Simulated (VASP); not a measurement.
Level of theory: PW91 GGA, VASP's PBE PAW potentials (set 64) (plane waves; VASP).

VASP input:

POSCAR:
```
TiN
1
    0.0000000000     2.1200000000     2.1200000000
    2.1200000000     0.0000000000     2.1200000000
    2.1200000000     2.1200000000     0.0000000000
Ti N
1 1
Direct
  0.0000000000   0.0000000000   0.0000000000
  0.5000000000   0.5000000000   0.5000000000
```

**INCAR**
```
# general
SYSTEM  = TiN
PREC    = Accurate
ENCUT   = 520
LREAL   = .FALSE.
LASPH   = .TRUE.

# electronic loop
EDIFF   = 1E-6
NELM    = 100
ALGO    = Normal   # blocked Davidson
LMAXMIX = 4

# smearing
ISMEAR  = 1
SIGMA   = 0.1   # width (eV)

# functional
GGA     = 91   # PW91

# ions
IBRION  = 2   # conjugate gradients
NSW     = 60   # most ionic steps
ISIF    = 3   # ions, shape and volume
EDIFFG  = -0.01

# output
LWAVE   = .FALSE.
LCHARG  = .FALSE.
```

File KPOINTS:
```
Automatic mesh
0
Gamma
13 13 13
0 0 0
```

POTCAR, in this order: Ti_sv N (PBE.64 set). Program: vasp_std.

What VASP printed:

### OSZICAR
```
       N       E                     dE             d eps       ncg     rms          rms(c)
DAV:   1     0.143218839319E+03    0.14322E+03   -0.90856E+03  2016   0.170E+03
DAV:   2    -0.117315674731E+02   -0.15495E+03   -0.14871E+03  2148   0.419E+02
DAV:   3    -0.242868215659E+02   -0.12555E+02   -0.12228E+02  2480   0.116E+02
DAV:   4    -0.249131023937E+02   -0.62628E+00   -0.62427E+00  2740   0.248E+01
DAV:   5    -0.249329127736E+02   -0.19810E-01   -0.19808E-01  2708   0.375E+00    0.185E+01
DAV:   6    -0.200312127600E+02    0.49017E+01   -0.32422E+01  2460   0.718E+01    0.672E+00
DAV:   7    -0.197277425153E+02    0.30347E+00   -0.36036E+00  2388   0.243E+01    0.489E+00
DAV:   8    -0.197658825486E+02   -0.38140E-01   -0.91100E-01  2216   0.139E+01    0.292E+00
DAV:   9    -0.196994467485E+02    0.66436E-01   -0.17398E-01  2216   0.644E+00    0.109E+00
DAV:  10    -0.196949287693E+02    0.45180E-02   -0.66048E-02  2180   0.386E+00    0.469E-01
DAV:  11    -0.196937963390E+02    0.11324E-02   -0.58030E-03  2296   0.107E+00    0.140E-01
DAV:  12    -0.196936963829E+02    0.99956E-04   -0.99904E-04  2728   0.501E-01    0.387E-02
DAV:  13    -0.196936857511E+02    0.10632E-04   -0.13963E-04  2584   0.169E-01    0.130E-02
DAV:  14    -0.196936852865E+02    0.46460E-06   -0.68657E-06  2336   0.341E-02
   1 F= -.19693685E+02 E0= -.19693454E+02  d E =-.196937E+02
       N       E                     dE             d eps       ncg     rms          rms(c)
DAV:   1    -0.197330215690E+02   -0.39336E-01   -0.10255E+00  2024   0.166E+01    0.193E+00
DAV:   2    -0.196967032436E+02    0.36318E-01   -0.15620E-01  2188   0.634E+00    0.541E-01
DAV:   3    -0.196920105883E+02    0.46927E-02   -0.28804E-02  2404   0.154E+00    0.204E-01
DAV:   4    -0.196920920034E+02   -0.81415E-04   -0.83265E-03  2132   0.107E+00    0.126E-01
DAV:   5    -0.196926456376E+02   -0.55363E-03   -0.10512E-03  3060   0.318E-01    0.825E-02
DAV:   6    -0.196927893566E+02   -0.14372E-03   -0.16023E-04  2272   0.101E-01    0.785E-02
DAV:   7    -0.196931033980E+02   -0.31404E-03   -0.55748E-04  3048   0.193E-01    0.853E-03
DAV:   8    -0.196931076391E+02   -0.42411E-05   -0.60281E-05  2428   0.542E-02    0.816E-03
DAV:   9    -0.196931085147E+02   -0.87566E-06   -0.37307E-06  2364   0.161E-02
   2 F= -.19693109E+02 E0= -.19692887E+02  d E =0.576772E-03
       N       E                     dE             d eps       ncg     rms          rms(c)
DAV:   1    -0.197077783671E+02   -0.14671E-01   -0.34506E-01  2024   0.950E+00    0.111E+00
DAV:   2    -0.196955469012E+02    0.12231E-01   -0.48696E-02  2168   0.359E+00    0.311E-01
DAV:   3    -0.196940528675E+02    0.14940E-02   -0.91297E-03  2384   0.858E-01    0.115E-01
DAV:   4    -0.196940835378E+02   -0.30670E-04   -0.27390E-03  2140   0.618E-01    0.742E-02
DAV:   5    -0.196942696563E+02   -0.18612E-03   -0.36558E-04  3040   0.194E-01    0.472E-02
DAV:   6    -0.196943231638E+02   -0.53507E-04   -0.60504E-05  2216   0.684E-02    0.487E-02
DAV:   7    -0.196944277093E+02   -0.10455E-03   -0.18061E-04  3164   0.121E-01    0.520E-03
DAV:   8    -0.196944290853E+02   -0.13760E-05   -0.15068E-05  2560   0.290E-02    0.346E-03
DAV:   9    -0.196944291140E+02   -0.28677E-07   -0.43781E-07  1164   0.583E-03
   3 F= -.19694429E+02 E0= -.19694202E+02  d E =-.743827E-03
```

OUTCAR:
```
------------------------ aborting loop because EDIFF is reached ----------------------------------------
  FORCE on cell =-STRESS in cart. coord.  units (eV):
  Direction    XX          YY          ZZ          XY          YZ          ZX
  --------------------------------------------------------------------------------------
  Total       -0.0067231     -0.0067231     -0.0067231      0.0000000      0.0000000      0.0000000
  in kB       -0.5615636     -0.5615636     -0.5615636      0.0000000      0.0000000      0.0000000
  external PRESSURE =      -0.5615636 kB  Pullay stress =       0.0000000 kB
  volume of cell :       19.18
      direct lattice vectors                 reciprocal lattice vectors
     0.000000000  2.124629289  2.124629289    -0.235335172  0.235335172  0.235335172
     2.124629289  0.000000000  2.124629289     0.235335172 -0.235335172  0.235335172
     2.124629289  2.124629289 -0.000000000     0.235335172  0.235335172 -0.235335172
 POSITION                                       TOTAL-FORCE (eV/Angst)
 -----------------------------------------------------------------------------------
      0.00000      0.00000      0.00000         0.000000      0.000000      0.000000
      2.12463      2.12463      2.12463        -0.000000      0.000000     -0.000000
 -----------------------------------------------------------------------------------
    total drift:                                0.000000     -0.000000     -0.000000
  FREE ENERGIE OF THE ION-ELECTRON SYSTEM (eV)
  ---------------------------------------------------
  free  energy   TOTEN  =       -19.6944291140 eV

  energy  without entropy=      -19.6937473641  energy(sigma->0) =      -19.69420186

 reached required accuracy - stopping structural energy minimisation
```
(Selected blocks of OUTCAR.)

File CONTCAR:
```
TiN
   1.00000000000000
     0.0000000000000000    2.1246292889140306    2.1246292889140306
     2.1246292889140306    0.0000000000000000    2.1246292889140306
     2.1246292889140306    2.1246292889140306   -0.0000000000000000
  Ti              N
     1     1
Direct
     0.0000000000000000    0.0000000000000000    0.0000000000000000
     0.5000000000000000    0.5000000000000000    0.5000000000000000
```

The compound is TiN in the rock salt structure. This run relaxes it. Symmetry was kept, so distortions that lower it aren't found. The electron count is odd and the run is not spin-polarised, which forces a metal.
